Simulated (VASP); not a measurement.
Consider the following.

```
AlAs
1.0
    0.00000     2.83811     2.83811
    2.83811     0.00000     2.83811
    2.83811     2.83811     0.00000
Al As
1 1
Direct
  0.00000   0.00000   0.00000
  0.25000   0.25000   0.25000
```

The numbers are results of r2SCAN meta-GGA, VASP's PBE PAW potentials (set 64) (plane waves; VASP), not measurements. Run with 520 eV cut-off, 9×9×9 Γ-centred mesh, tetrahedra with Blöchl corrections, potentials Al As.

**Question.** Tabulate the total density of states (states/eV per cell) against energy (eV; zero at the valence-band maximum or, without a gap, the Fermi level).

**Answer.** 
```csv
E (eV),DOS (states/eV)
-9.95,0.00
-9.35,0.00
-8.63,0.00
-8.03,0.00
-7.43,0.00
-6.83,0.00
-6.11,0.00
-5.51,0.32
-4.91,1.01
-4.19,0.38
-3.59,0.24
-2.99,1.11
-2.27,1.54
-1.67,1.69
-1.07,1.59
-0.47,0.58
0.25,0.00
0.85,0.00
1.45,0.00
2.17,0.12
2.77,0.45
3.37,1.66
3.97,1.51
4.69,0.80
5.29,1.65
```
Within 2 eV below the valence-band maximum the largest weight inside VASP's projection spheres is As p, then Al p.

The compound is AlAs in the zinc blende structure. It was relaxed first.
